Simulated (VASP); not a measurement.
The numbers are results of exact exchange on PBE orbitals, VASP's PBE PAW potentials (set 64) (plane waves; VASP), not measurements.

The input files of a VASP run:

File POSCAR:
```
NaCl
1.0
  0.0000000000   2.7427000000   2.7427000000
  2.7427000000   0.0000000000   2.7427000000
  2.7427000000   2.7427000000   0.0000000000
Na Cl
1 1
Cartesian
  0.0000000000   0.0000000000   0.0000000000
  2.7427000000   2.7427000000   2.7427000000
```

**INCAR**
```
SYSTEM = NaCl
PREC = Normal; ENCUT = 500; LREAL = .False.
LASPH = .True.; ISYM = 3
EDIFF = 1E-8; NELM = 1; ALGO = Eigenval
ISMEAR = 0; SIGMA = 0.01
GGA = PE; AGGAC = 0.0; ALDAC = 0.0
LHFCALC = .True.; AEXX = 1.0; PRECFOCK = Normal
LWAVE = .False.; LCHARG = .False.
```

File KPOINTS:
```
kpoints
0
Gamma
4 4 4
0 0 0
```

POTCAR, in this order: Na_sv_GW Cl_GW (PBE.64 set). Program: vasp_std. Read from the step before: WAVECAR.

The resulting files:

File OSZICAR:
```
       N       E                     dE             d eps       ncg     rms          rms(c)
EIG:   1    -0.142034582696E+02   -0.14203E+02    0.00000E+00     0   0.000E+00
   1 F= -.14203458E+02 E0= -.14203458E+02  d E =0.000000E+00
```

**OUTCAR**
```
------------------------ aborting loop because EDIFF is reached ----------------------------------------
  volume of cell :       41.26
      direct lattice vectors                 reciprocal lattice vectors
     0.000000000  2.742700000  2.742700000    -0.182302111  0.182302111  0.182302111
     2.742700000  0.000000000  2.742700000     0.182302111 -0.182302111  0.182302111
     2.742700000  2.742700000  0.000000000     0.182302111  0.182302111 -0.182302111
  FREE ENERGIE OF THE ION-ELECTRON SYSTEM (eV)
  ---------------------------------------------------
  free  energy   TOTEN  =       -14.2034582696 eV

  energy  without entropy=      -14.2034582696  energy(sigma->0) =      -14.20345827

  exchange ACFDT corr.  =         0.00000000  see jH, gK, PRB 81, 115126
```
(Selected blocks of OUTCAR.)

The energy is the Hartree–Fock expression evaluated once on PBE orbitals; it holds no correlation energy.

The compound is NaCl in the rock salt structure. This cell is one point of a volume scan, at 0.92 of the reference volume. The k-mesh is coarse (spacing up to 0.50 per Å, 2π included), so the numbers may not be converged in it.
